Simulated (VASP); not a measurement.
VASP runs on SiO₂ (space group P4_2/mnm) share one base input (HSE06 screened hybrid, plane waves, VASP's PBE PAW potentials (set 64)) and change the settings named in each case.

**INCAR**
```
AEXX  =  0.25
ALGO  =  Normal
EDIFF  =  1E-6
ENCUT  =  400
GGA  =  PE
HFSCREEN  =  0.2
ISIF  =  2
ISMEAR  =  0
ISYM  =  3
LASPH  =  .TRUE.
LCHARG  =  .FALSE.
LHFCALC  =  .TRUE.
LREAL  =  .FALSE.
LWAVE  =  .FALSE.
NELM  =  100
PREC  =  Accurate
PRECFOCK  =  Fast
SIGMA  =  0.01
SYSTEM  =  SiO2
```

### POSCAR
```
SiO2
1.0
  4.2543360000   0.0000000000   0.0000000000
  0.0000000000   4.2543360000   0.0000000000
  0.0000000000   0.0000000000   2.7069570000
Si O
2 4
Cartesian
  2.1271680000   2.1271680000   1.3534785000
  0.0000000000   0.0000000000   0.0000000000
  2.9489355418   2.9489355418   0.0000000000
  1.3054004582   1.3054004582   0.0000000000
  3.4325684582   0.8217675418   1.3534785000
  0.8217675418   3.4325684582   1.3534785000
```

KPOINTS:
```
Automatic mesh
0
Gamma
5 5 8
0 0 0
```

POTCAR, in this order: Si O (PBE.64 set). Program: vasp_std.

| change | E(σ→0) (eV/atom) | pressure (GPa) | largest force (eV/Å) |
|---|---|---|---|
| base run | -9.5662 | -23.08 | 0.284 |
| AEXX removed, HFSCREEN removed, ISYM removed, LHFCALC removed, PRECFOCK removed | -7.7304 | -12.32 | 0.120 |
| HFRCUT = -1, HFSCREEN removed | -10.0810 | -23.05 | 0.284 |
| KPOINTS 3×3×5 Γ-centred mesh | -9.5672 | -22.95 | 0.282 |
| KPOINTS 4×4×6 Γ-centred mesh | -9.5667 | -23.01 | 0.283 |
| KPOINTS 4×4×7 Γ-centred mesh | -9.5664 | -23.05 | 0.283 |
| ENCUT = 320 | -9.6555 | -56.77 | 0.257 |
| ENCUT = 280 | -9.7549 | -95.07 | 0.179 |
| KPOINTS 4×4×6 Γ-centred mesh shifted by (0.5, 0.5, 0.5) | -9.5667 | -23.03 | 0.282 |
 Energies of different potentials or functionals have different zeros. The much more negative pressures at lower ENCUT are Pulay stress from the incomplete plane-wave basis, not a property of the crystal. The lower energies at lower ENCUT are an artefact of the poor basis too, not a better ground state: VASP adds an estimate of the atoms' cutoff error to its reference energies, so its totals needn't rise as the basis shrinks. No higher cutoff was run, so the pressures at 400 eV aren't shown to be converged either and likely still hold some Pulay stress.

Left out are runs that ran out of time, are held back, or changed the cell or the kind of run, fixed moments of cells without a moment, rows past the twelfth, gaps on odd meshes, pressures of charged cells and columns that move by less than the noise.

The structure comes from a computed database's SiO2 entry; how it stands against other phases isn't given here. The cell was not relaxed at this level, forces remain on its atoms, its lattice was scaled by up to 2.5 %.
